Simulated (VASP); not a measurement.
Level of theory: PBEsol GGA with D2 dispersion, VASP's PBE PAW potentials (set 64) (plane waves; VASP 6.6.1).

A VASP calculation is set up with these files.

**POSCAR**
```
ZrO2
5.2020360
  1.0000000000   0.0000000000   0.0000000000
  0.0000000000   0.9604931608   0.0000000000
  0.0000000000   0.0000000000   0.9654975475
Zr O
4 8
Cart
  0.0302700000   0.7045601531   0.7232155929
  0.9697300000   0.2559330076   0.2404668192
  0.4697300000   0.7045601531   0.2404668192
  0.5302700000   0.2559330076   0.7232155929
  0.2298800000   0.4449964814   0.4835597917
  0.7701200000   0.5154966794   0.0008110179
  0.2701200000   0.4449964814   0.0008110179
  0.7298800000   0.5154966794   0.4835597917
  0.3650300000   0.8957943414   0.5851977185
  0.6349700000   0.0646988193   0.1024489448
  0.1349700000   0.8957943414   0.1024489448
  0.8650300000   0.0646988193   0.5851977185
```

### INCAR
```
! general
SYSTEM  = ZrO2
PREC    = Accurate
ENCUT   = 400
LREAL   = .FALSE.
LASPH   = .TRUE.

! electronic loop
EDIFF   = 1E-6
NELM    = 100
ALGO    = Normal
LMAXMIX = 4

! smearing
ISMEAR  = 0
SIGMA   = 0.05

! functional
GGA     = PS
IVDW    = 10

! ions
ISIF    = 2

! output
LWAVE   = .FALSE.
LCHARG  = .FALSE.
```

### KPOINTS
```
Automatic mesh
0
Gamma
5 6 5
0 0 0
```

POTCAR, in this order: Zr_sv O (PBE.64 set). Program: vasp_std.

The run wrote:

stdout:
```
 POSCAR found type information on POSCAR ZrO
 POSCAR found :  2 types and      12 ions
 Reading from existing POTCAR
 Reading from existing POTCAR

 -----------------------------------------------------------------------------
|                                                                             |
|               ----> ADVICE to this user running VASP <----                  |
|                                                                             |
|     You enforced a specific xc type in the INCAR file but a different       |
|     type was found in the POTCAR file.                                      |
|     I HOPE YOU KNOW WHAT YOU ARE DOING!                                     |
|                                                                             |
 -----------------------------------------------------------------------------

 -----------------------------------------------------------------------------
|                                                                             |
|     EEEEEEE  RRRRRR   RRRRRR   OOOOOOO  RRRRRR      ###     ###     ###     |
|     E        R     R  R     R  O     O  R     R     ###     ###     ###     |
|     E        R     R  R     R  O     O  R     R     ###     ###     ###     |
|     EEEEE    RRRRRR   RRRRRR   O     O  RRRRRR       #       #       #      |
|     E        R   R    R   R    O     O  R   R                               |
|     E        R    R   R    R   O     O  R    R      ###     ###     ###     |
|     EEEEEEE  R     R  R     R  OOOOOOO  R     R     ###     ###     ###     |
|                                                                             |
|     vdw_forces_G: ERROR unsupported xc-functional:                          |
|      please define parameter VDW_S6 for this functional                     |
|                                                                             |
|       ---->  I REFUSE TO CONTINUE WITH THIS SICK JOB ... BYE!!! <----       |
|                                                                             |
 -----------------------------------------------------------------------------
```

VASP stops with an error: vdw_forces_G: ERROR unsupported xc-functional: please define parameter VDW_S6 for this functional ----> I REFUSE TO CONTINUE WITH THIS SICK JOB ... BYE!!! <----

The structure comes from a computed database's ZrO2 entry; how it stands against other phases isn't given here. The cell was not relaxed at this level. The run is one of a series of settings (IVDW = 10 against the base run), some of them coarse on purpose.
